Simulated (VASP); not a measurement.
Here is the system:

```xyz
4
Lattice="1.6232 0.9372 5.7348 -1.6232 0.9372 5.7348 0.0000 -1.8743 5.7348" Properties=species:S:1:pos:R:3 pbc="T T T"
Sc     0.0000     0.0000     8.6022
Cu     0.0000     0.0000    17.2044
O      0.0000     0.0000    15.3604
O      0.0000     0.0000     1.8441
```

Calculation: PBE GGA, VASP's PBE PAW potentials (set 64) (plane waves; VASP). Numerical set-up: 500 eV cut-off, Gaussian smearing of 0.050 eV, potentials Sc_sv Cu O.

Give the energies of bands 7 to 20 at the high-symmetry points, in eV from the valence-band maximum.

| band | Γ | T | H2 | L | S0 | F |
|---|---|---|---|---|---|---|
| 7 | -6.38 | -5.16 | -5.18 | -5.27 | -5.18 | -5.75 |
| 8 | -4.28 | -4.74 | -4.61 | -5.11 | -4.49 | -4.57 |
| 9 | -4.28 | -4.06 | -4.16 | -3.87 | -4.37 | -4.17 |
| 10 | -3.02 | -4.06 | -4.09 | -3.57 | -4.03 | -3.87 |
| 11 | -2.69 | -2.74 | -3.52 | -3.53 | -3.55 | -3.03 |
| 12 | -2.02 | -2.74 | -3.17 | -3.28 | -3.14 | -2.76 |
| 13 | -2.02 | -2.61 | -1.24 | -1.70 | -1.22 | -1.75 |
| 14 | -1.25 | -1.25 | -1.13 | -0.84 | -1.15 | -0.94 |
| 15 | -1.25 | -1.25 | -0.78 | -0.58 | -0.79 | -0.84 |
| 16 | -0.88 | -0.25 | -0.57 | -0.50 | -0.56 | -0.73 |
| 17 | -0.88 | -0.25 | -0.05 | 0.00 | -0.05 | -0.13 |
| 18 | 2.45 | 3.33 | 3.16 | 2.26 | 3.13 | 3.08 |
| 19 | 3.36 | 3.33 | 3.93 | 3.67 | 3.96 | 3.54 |
| 20 | 3.36 | 3.80 | 4.11 | 4.42 | 4.08 | 4.00 |

The gap is direct, 2.26 eV, from the valence maximum at L to the conduction minimum at L.

The structure comes from a computed database's ScCuO2 entry (R-3m); how it stands against other phases isn't given here. It was relaxed first.
